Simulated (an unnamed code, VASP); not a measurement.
# CdS in two plane-wave programs

Wanted: the spread between two codes on one cell, functional and k mesh. The cell is taken from a series of runs on this material, whose earlier steps may have relaxed, scaled, displaced or heated it; both programs get it as it stands.

Main program and level: unnamed code; plane waves, with VASP 6.6.1 beside it; HSE06.

### Step 1. Starting point

The structure is hexagonal, space group P6_3mc (No. 186). Conventional cell: a = 4.207 Å, b = 4.207 Å, c = 6.582 Å, α = 90.00°, β = 90.00°, γ = 120.00°. Nearest to Cd lie 4 S at 2.54 Å. S has 4 Cd at 2.54 Å nearest. Farther neighbours and most contacts between anions are not listed.

### Step 2. The unnamed code: single point, HSE06

The unnamed code runs on its PAW soft_1 files.

With cell and atoms fixed, the geometry can't cause a difference; cores, projectors, grids and the points listed under the comparison can.

Contents of input.yaml:

```yaml
crystal:
  lattice:
    - [4.20673092, 0.0, 0.0]
    - [-2.10336546, 3.6431358436, 0.0]
    - [0.0, 0.0, 6.5818945664]
  atoms:
    - { symbol: Cd, position: [0.3333333333, 0.6666666667, 1.0045269793] }
    - { symbol: Cd, position: [0.6666666667, 0.3333333333, 0.5045269793] }
    - { symbol: S, position: [0.6666666667, 0.3333333333, 0.1188260207] }
    - { symbol: S, position: [0.3333333333, 0.6666666667, 0.6188260207] }
kpoints:
  mp_grid: { grid: [5, 5, 3] }
scf:
  occupations: { method: fermi_dirac, width: 0.02 }
hamiltonian:
  xc: hse06
  pseudopotentials: { kind: paw, paw: { folder: soft_1 } }
basis:
  ecutwfc: 600
output:
  forces: true
  stress: true
```

On the command line:

```sh
> dft run input.yaml --threads 8 --pin off --max-ram 18432MiB --backend cpu --events-out ev --progress --plain --runs-dir out
```

Numbers of over 12 decimals in the logs are rounded to 6 here.

The program printed:

```text
Warning: output.stress: scf.convergence.dr2_threshold = 1e-7 eV (the SCF's general default) is looser than the 4e-10 eV advised for a printed stress (1e-10 eV for each atom of the cell: 4). What an SCF threshold leaves in a stress goes as its square root, and in the free energy as the threshold itself, and one threshold admits the most on a small cell: [figures from the program's tests cut] Set scf.convergence.dr2_threshold to 4e-10 eV or tighter. The threshold is an SCF's pass mark: one that does not reach it within its budget of iterations ends unconverged, or closes short of it on a stop that the run arms, and scf.convergence.dr2_threshold's page says what that costs each kind of run
Warning: output.stress: scf.exx.energy_threshold = 1e-6 eV is looser than the 4e-8 eV advised for a stress under a hybrid functional (1e-8 eV for each atom of the cell: 4). Every SCF of the exchange loop can meet its threshold on dr2 while the loop round them stops early: no threshold on dr2 bounds what that leaves in the stress. Set scf.exx.energy_threshold to 4e-8 eV or tighter. The threshold is the loop's pass mark: a loop that does not reach it within its budget of cycles ends unconverged, and scf.exx.energy_threshold's page has the law
Engine: dft, aarch64-unknown-linux-gnu
Pseudopotentials: kind: paw
Pseudopotential: Cd, paw, valence charge 20, recommended cutoff 420 eV (normal), soft_1/Cd.paw
Pseudopotential: S, paw, valence charge 6, recommended cutoff 420 eV (normal), soft_1/S.paw
Functional definition: HSE06
  parameter a = 0.25
  parameter omega = 0.11/bohr
  exchange = pbe_x - a*pbe_x_sr(omega) + a*exact_x_sr(omega)
  correlation = pbe_c
Crystal: 4 atoms, lattice volume = 100.872 Å³
Basis set: ecut = 600 eV, 3405 PW (Γ), exchange–correlation on 72×72×108 points (8 copies of the dense FFT grid, shifted against one another)
Bands: 32, of which v1, the nominal top of the filled ones, is band 26 counted from 1 (25 counted from 0)
Symmetry: 12 space group operations
Space group: P63mc (ITA 186), of the structure as read, at distance tolerance 4.7e-5 Å
k-points: 10 of 75 (time reversal used)
Non-local potential: Cd, projectors of the file, l = 0: 3, l = 1: 2, l = 2: 2, l = 3: 1
Non-local potential: S, projectors of the file, l = 0: 2, l = 1: 2, l = 2: 1
PAW form: soft (Blöchl's): semilocal exchange-correlation on the pseudo side does not see the compensation charge
PAW frozen core: Cd, regenerated for the run's functional, and the local potential with it (the file was generated under x = pbe(κ = 0.804, μ = 0.219515), c = pbe(β = 0.066725))
PAW frozen core: S, regenerated for the run's functional, and the local potential with it (the file was generated under x = pbe(κ = 0.804, μ = 0.219515), c = pbe(β = 0.066725))
PAW one-centre angular grid: Cd, 590 points (default); XC on 64 Gauss nodes
PAW one-centre angular grid: S, 110 points (default); XC on 64 Gauss nodes
Initial density: superposition of atomic densities (chi_scale 0.1, normalization cell, long waves kept (reshape's long-wave potential 0.00 eV rms))
Initial wavefunctions: pseudopotential atomic-orbital guess
Functional: x = pbe(κ = 0.804, μ = 0.219515), c = pbe(β = 0.066725), warm-up for x = pbe(κ = 0.804, μ = 0.219515) + 0.25 (exact − pbe) at short range (hse, ω = 0.207870 Å⁻¹), c = pbe(β = 0.066725); HSE06 as pw.x's `hse` composes it (authors' and Libxc's form: `xc: wpbeh`)
SCF iter   1: F=—  HF=-18315.825543 eV  |F-HF|=—  |Δ(HF+E_count)|=         —  Δρ=2.77e-2  dr2=7.01e-1  ethr=1.00e-1  ⟨swp⟩=7.5  Hψ=945  notcnv=0
preconditioner: auto → none  [insulator: Δε(μ)=1.386 eV  Ē_g=11.840 eV  σ=0.020 eV  W_gap=1.00  n_scr=22 (ndim 8)  ℏωp=22.2 eV  f_vac=0.082  D(μ)=0.00/eV (n_scr^D=0)]
SCF iter   2: F=—  HF=-18315.763139 eV  |F-HF|=—  |Δ(HF+E_count)|=   6.24e-2  Δρ=1.28e-2  dr2=8.33e-2  ethr=1.35e-3  ⟨swp⟩=5.3  Hψ=944  notcnv=0  defer=4
SCF iter   3: F=—  HF=-18315.762094 eV  |F-HF|=—  |Δ(HF+E_count)|=   1.05e-3  Δρ=5.67e-3  dr2=1.69e-2  ethr=1.60e-4  ⟨swp⟩=3.4  Hψ=683  notcnv=0  defer=2
iter 4 solved again at ethr=7.28e-7 eV; its pass at ethr=3.25e-5 eV (dr2=3.79e-4 eV) is discarded
SCF iter   4: F=—  HF=-18315.764728 eV  |F-HF|=—  |Δ(HF+E_count)|=   2.63e-3  Δρ=7.37e-4  dr2=4.24e-4  ethr=7.28e-7  ⟨swp⟩=4.2  Hψ=1529  notcnv=0  defer=3
SCF iter   5: F=-18315.764572 eV  HF=-18315.764592 eV  |F-HF|=1.97e-5  |Δ(HF+E_count)|=   1.36e-4  Δρ=3.34e-4  dr2=5.73e-5  ethr=7.28e-7  ⟨swp⟩=3.2  Hψ=654  notcnv=0  defer=3
SCF 1 stopped early in 5 iterations: F = -18315.764572 eV  dr2 = 5.73e-5
  greatest PAW one-centre occupation: 1.000 electrons in one spin orbital (limit 2), on the Cd atom at site 1 (counted from 0), in its partial waves of l = 0
Initial density: handed on by an earlier stage of this run
Initial wavefunctions: those handed on with the density
Functional: x = pbe(κ = 0.804, μ = 0.219515) + 0.25 (exact − pbe) at short range (hse, ω = 0.207870 Å⁻¹), c = pbe(β = 0.066725); HSE06 as pw.x's `hse` composes it (authors' and Libxc's form: `xc: wpbeh`)
Exchange kernel: α = 0.2500, screened, ω = 0.2079 Å⁻¹, Wigner–Seitz truncation, v(0) = 1045.4575 eV·Å³, q-mesh 5×5×3, nearest image of the exchange supercell L = 19.75 Å, pair-density grid 24×24×36, without the augmentation charges, whose exchange is taken in its separable form by FFT convolution over the k-point mesh (sized by the pseudopotential files, 30×30×54 at the most), smooth part of the exact exchange by density-matrix convolution
Frozen-core exchange: fock
SCF iter   1: F=—  HF=-18324.529813 eV  |F-HF|=—  |Δ(HF+E_count)|=         —  Δρ=6.98e-3  dr2=3.73e-2  ethr=1.10e-6  ⟨swp⟩=7.6  Hψ=1592  notcnv=0
preconditioner: auto → none  [insulator: Δε(μ)=2.152 eV  Ē_g=13.607 eV  σ=0.020 eV  W_gap=1.00  n_scr=22 (ndim 8)  ℏωp=22.2 eV  f_vac=0.126  D(μ)=0.00/eV (n_scr^D=0)]
SCF iter   2: F=—  HF=-18324.519185 eV  |F-HF|=—  |Δ(HF+E_count)|=   1.06e-2  Δρ=1.69e-3  dr2=3.44e-3  ethr=1.10e-6  ⟨swp⟩=4.0  Hψ=1070  notcnv=0
SCF iter   3: F=—  HF=-18324.532921 eV  |F-HF|=—  |Δ(HF+E_count)|=   1.37e-2  Δρ=1.45e-3  dr2=1.52e-3  ethr=1.10e-6  ⟨swp⟩=4.2  Hψ=1068  notcnv=0
SCF iter   4: F=—  HF=-18324.532572 eV  |F-HF|=—  |Δ(HF+E_count)|=   3.49e-4  Δρ=3.44e-4  dr2=9.61e-5  ethr=1.10e-6  ⟨swp⟩=3.0  Hψ=748  notcnv=0
SCF iter   5: F=—  HF=-18324.532788 eV  |F-HF|=—  |Δ(HF+E_count)|=   2.16e-4  Δρ=1.43e-4  dr2=1.45e-5  ethr=1.48e-7  ⟨swp⟩=3.3  Hψ=760  notcnv=0  defer=1
SCF iter   6: F=-18324.532785 eV  HF=-18324.532785 eV  |F-HF|=6.65e-8  |Δ(HF+E_count)|=   3.63e-6  Δρ=2.41e-5  dr2=1.26e-6  ethr=2.59e-8  ⟨swp⟩=3.0  Hψ=749  notcnv=0
SCF 2 stopped early in 6 iterations: F = -18324.532785 eV  dr2 = 1.26e-6
  Residual-converged pass: ⟨swp⟩=3.8  Hψ=841  notcnv=0  max |occ|·‖R‖ = 6.6e-6 eV (tolerance 6.7e-6 eV)  dr2=1.26e-6  dr2_onsite=2.88e-8  max |Δocc| = 0.0e0
  greatest PAW one-centre occupation: 1.002 electrons in one spin orbital (limit 2), on the Cd atom at site 1 (counted from 0), in its partial waves of l = 0
hybrid outer 1: dexx = +1.637e-2 eV, tail = 5.79e-5 eV
Exchange kernel: α = 0.2500, screened, ω = 0.2079 Å⁻¹, Wigner–Seitz truncation, v(0) = 1045.4575 eV·Å³, q-mesh 5×5×3, nearest image of the exchange supercell L = 19.75 Å, pair-density grid 24×24×36, without the augmentation charges, whose exchange is taken in its separable form by FFT convolution over the k-point mesh (sized by the pseudopotential files, 30×30×54 at the most), smooth part of the exact exchange by density-matrix convolution
Frozen-core exchange: fock
SCF iter   1: F=—  HF=-18324.532965 eV  |F-HF|=—  |Δ(HF+E_count)|=         —  Δρ=4.59e-5  dr2=4.97e-7  ethr=5.57e-7  ⟨swp⟩=5.1  Hψ=815  notcnv=0
preconditioner: auto → none  [insulator: Δε(μ)=2.201 eV  Ē_g=13.542 eV  σ=0.020 eV  W_gap=1.00  n_scr=22 (ndim 8)  ℏωp=22.2 eV  f_vac=0.130  D(μ)=0.00/eV (n_scr^D=0)]
SCF iter   2: F=—  HF=-18324.532965 eV  |F-HF|=—  |Δ(HF+E_count)|=   1.24e-7  Δρ=1.63e-5  dr2=1.87e-7  ethr=8.79e-10  ⟨swp⟩=4.0  Hψ=943  notcnv=0
SCF iter   3: F=—  HF=-18324.532965 eV  |F-HF|=—  |Δ(HF+E_count)|=   2.05e-8  Δρ=3.96e-6  dr2=4.29e-8  ethr=2.83e-10  ⟨swp⟩=3.0  Hψ=734  notcnv=0
SCF iter   4: F=—  HF=-18324.532965 eV  |F-HF|=—  |Δ(HF+E_count)|=   2.68e-7  Δρ=2.99e-6  dr2=8.21e-9  ethr=2.11e-11  ⟨swp⟩=4.6  Hψ=1027  notcnv=0  defer=4
SCF iter   5: F=-18324.532965 eV  HF=-18324.532965 eV  |F-HF|=6.18e-10  |Δ(HF+E_count)|=   3.06e-9  Δρ=9.81e-7  dr2=9.47e-10  ethr=1.43e-11  ⟨swp⟩=3.1  Hψ=642  notcnv=0
SCF 3 converged in 5 iterations: F = -18324.532965 eV  dr2 = 9.47e-10
  Residual-converged pass: ⟨swp⟩=3.9  Hψ=776  notcnv=0  max |occ|·‖R‖ = 6.1e-7 eV (tolerance 6.3e-7 eV)  dr2=8.92e-10  dr2_onsite=1.79e-10  max |Δocc| = 0.0e0
hybrid outer 2: dexx = +5.533e-7 eV, tail = 3.39e-8 eV, Δε = 3.53e-3 eV (about 1.06e-4 eV left of the loop's levels), ΔF = 1.51e-3 eV/Å (tail 6.39e-4)
hybrid SCF converged: 2 outer / 11 inner (+5 warm-up), last move |dexx| = 5.53e-7 eV, tail = 3.39e-8 eV
Stability not checked: this state was not tested for a lower state beside it, because the functional holds exact exchange (a hybrid, or Hartree-Fock), whose exchange loop this test does not read (fock_operator; see scf.lower_state_search)
Free energy (F): -18324.532966 eV
Frozen-core exchange: fock
Harris-Foulkes:  -18324.532966 eV  (|F-HF|=6.18e-10)
Internal energy: -18324.532966 eV  (E = F + TS)
E sigma→0 (E₀):  -18324.532966 eV
Fermi energy:    7.154071 eV
--- Per-component energies (eV) ---
  E_band       = -1149.787135
  E_kinetic    = 1093.577999
  E_local      = -8144.885296  (includes V_loc(G=0)·N_el)
  E_nonlocal   = 307.346110
  E_hartree    = 3711.966460
  E_xc         = -393.570940
  E_vxc        = -444.162998  (∫ρ·V_xc dr)
  E_exx        = -199.324533  (= α·E_x^exact, valence–valence)
  E_paw        = -9324.204161  (= ΣΔE_a)
  E_vpaw       = -986.949611  (= ΣTr[D̂ρ^β])
  E_aug_tail   = -0.000135  (compensation charges beyond the density's cutoff)
  E_ewald      = -5374.047757
  E_core_change = -1.390719  (= ΣΔE_core)
  E_smearing   = -0.000000  (= −TS)
  E_closure    = 0.000005  (closes the sum)
  Σ components = -18324.532966   (vs F -18324.532966, Δ=0.00e0)
--- Forces (eV/Å), atoms counted from 1 ---
  atom   1  Cd     0.00000000    -0.00000000     0.00820587
  atom   2  Cd     0.00000000     0.00000000     0.00820587
  atom   3  S      0.00000000     0.00000000    -0.00821717
  atom   4  S     -0.00000000    -0.00000000    -0.00821717
  max |Σ_I F_I| component: 2.26e-5 eV/Å
--- Stress (GPa, compression-positive) ---
        0.038678       0.000000       0.000000
        0.000000       0.038678       0.000000
        0.000000       0.000000       1.859639
  P = ⅓ Tr σ = 0.6457 GPa (6.457 kbar)
--- Band table (eV; the first three rows and the last of 10) ---
  k-point 0: bands = [... 22 lower, 5.1507, 5.9910, 5.9910, 6.0529, 8.2535]
  k-point 1: bands = [... 22 lower, 5.3523, 5.3523, 5.7722, 5.7722, 9.4556]
  k-point 2: bands = [... 22 lower, 4.4992, 4.6974, 5.7152, 5.7389, 9.6813]
  k-point 9: bands = [... 22 lower, 3.4380, 4.1629, 4.5559, 5.0033, 11.2430]
  guard bands above this table: 5 of the run's 32 bands. The solve was not asked for them (output.publish_guard_bands: true or output.eigenvalues: true publishes all)
```

Together with a second run for the bands (not shown), it took 14 min on 8 threads of Arm Neoverse N1, shared host.

In the SCF lines HF is the Harris–Foulkes energy and dr2 the Hartree energy of the density residual, in eV; the loop may stop once dr2 is under the threshold and the program's other checks hold. Hψ counts applications of the Hamiltonian.

The run ends at a pressure of 0.65 GPa, with forces up to 0.0082 eV/Å.

(Continued in part 2 of 2.)

[Lines on the potential files, build, host, timing and source positions are cut from VASP's logs without a mark.]

[Logs are printed without paths, hosts, clocks, repeated set-up lines and the standing remarks that a program may print on its own settings, such as how far it seeks lower states.]

[Hosts, paths, dates, database ids (printed as entryN), source tags and the programs' standing remarks are cut or masked in the printed files.]

[VASP runs that did not converge can be left out without a line of their own.]
